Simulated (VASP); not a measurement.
The cell holds one HfN (rock salt) (110) slab, with vacuum along c, ions free to move until forces fall under 0.03 eV/Å, no reconstruction beyond this cell, dipole correction on.

Given:

```yaml
crystal:
  lattice:
    - [3.20630, 0.00000, 0.00000]
    - [0.00000, 4.53439, 0.00000]
    - [0.00000, 0.00000, 24.66663]
  atoms:
    - { symbol: Hf, position: [0.00000, 0.00000, 0.34095] }
    - { symbol: Hf, position: [0.50000, 0.50000, 0.39880] }
    - { symbol: Hf, position: [0.00000, 0.00000, 0.46633] }
    - { symbol: Hf, position: [0.50000, 0.50000, 0.53367] }
    - { symbol: Hf, position: [0.00000, 0.00000, 0.60120] }
    - { symbol: Hf, position: [0.50000, 0.50000, 0.65905] }
    - { symbol: N, position: [0.50000, 0.00000, 0.40138] }
    - { symbol: N, position: [0.00000, 0.50000, 0.34077] }
    - { symbol: N, position: [0.50000, 0.00000, 0.53229] }
    - { symbol: N, position: [0.00000, 0.50000, 0.46771] }
    - { symbol: N, position: [0.50000, 0.00000, 0.65923] }
    - { symbol: N, position: [0.00000, 0.50000, 0.59862] }
```

Method: PBE GGA, VASP's PBE PAW potentials (set 64) (plane waves; VASP 6.6.1). Settings: 450 eV cut-off, 9×6×1 Γ-centred mesh, first-order Methfessel-Paxton smearing of 0.10 eV, potentials Hf_pv N.

Slab and bulk use different k-meshes, so the surface energy is good to a few per cent at best. Unless said otherwise, spin-orbit coupling is left out, though it shifts the bands of the heavy elements here.

Question: Predict its surface energy, work function, band gap (on the k-mesh).

Answer: 
| Item | Result |
|---|---|
| surface energy | 2.61 J/m^2 |
| work function | 3.51 eV |
| band gap (on the k-mesh) | none (metal, semimetal or under 0.01 eV) |

The cell is a thin slab with vacuum, built from HfN (rock salt): (110) face.
